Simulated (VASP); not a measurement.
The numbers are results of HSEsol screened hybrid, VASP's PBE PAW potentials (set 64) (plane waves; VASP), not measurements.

The input files of a VASP run:

### KPOINTS
```
K-points
0
gamma
  6 6 6
0 0 0
```

File KPOINTS_OPT:
```
named points and PBE's band edges
8
Reciprocal
  0.000000   0.000000   0.000000 1 ! GAMMA
  0.500000   0.000000   0.500000 1 ! X
  0.500000   0.500000   0.500000 1 ! L
  0.500000   0.250000   0.750000 1 ! W
  0.375000   0.375000   0.750000 1 ! K
  0.625000   0.250000   0.625000 1 ! U
  0.035710   0.000000   0.035710 1 ! near an edge
  0.464290   0.000000   0.464290 1 ! near an edge
```

POSCAR:
```
MgS
1
    0.0000000000     2.6113842202     2.6113842202
    2.6113842202     0.0000000000     2.6113842202
    2.6113842202     2.6113842202     0.0000000000
Mg S
1 1
Direct
  0.0000000000   0.0000000000   0.0000000000
  0.5000000000   0.5000000000   0.5000000000
```

### INCAR
```
! general
SYSTEM    =  MgS
PREC      =  Accurate
ENCUT     =  520
LREAL     =  .FALSE.   ! projection in real space or not
LASPH     =  .TRUE.
ISYM      =  3

! electronic loop
EDIFF     =  1E-6
NELM      =  60   ! most electronic steps
ALGO      =  Normal   ! blocked Davidson

! smearing
ISMEAR    =  0   ! Gaussian
SIGMA     =  0.05   ! width (eV)

! functional
GGA       =  PS
LHFCALC   =  .TRUE.
AEXX      =  0.25
HFSCREEN  =  0.2
PRECFOCK  =  Fast

! ions
ISIF      =  2   ! forces and stress, cell fixed

! output
LWAVE     =  .FALSE.
LCHARG    =  .FALSE.
```

POTCAR, in this order: Mg S (PBE.64 set). Program: vasp_std. Read from the step before: WAVECAR.

Task: Estimate the energy per atom (σ→0), pressure, band gap (over the mesh, the named points and PBE's band edges).

Result: 
```json
{
 "energy per atom (σ→0)": "-5150 meV/atom",
 "band gap (over the mesh, the named points and PBE's band edges)": "3.69 eV",
 "pressure": "-2.86 GPa"
}
```

**OSZICAR**
```
...
DAV:   4    -0.102997955184E+02    0.54086E-04   -0.61812E-05   304   0.549E-02    0.382E-02
DAV:   5    -0.102997735729E+02    0.21945E-04   -0.80586E-06   296   0.229E-02    0.244E-02
DAV:   6    -0.102997647373E+02    0.88357E-05   -0.29100E-06   296   0.124E-02    0.170E-02
DAV:   7    -0.102997613230E+02    0.34143E-05   -0.12227E-06   264   0.774E-03    0.120E-02
DAV:   8    -0.102997600208E+02    0.13021E-05   -0.40766E-07   128   0.464E-03    0.835E-03
DAV:   9    -0.102997594698E+02    0.55105E-06   -0.16018E-07   136   0.328E-03
   1 F= -.10299759E+02 E0= -.10299759E+02  d E =-.208968E-11
       N       E                     dE             ncg
```

The compound is MgS in the rock salt structure. Its cell was relaxed with PBE first, not with HSEsol, so a pressure remains.
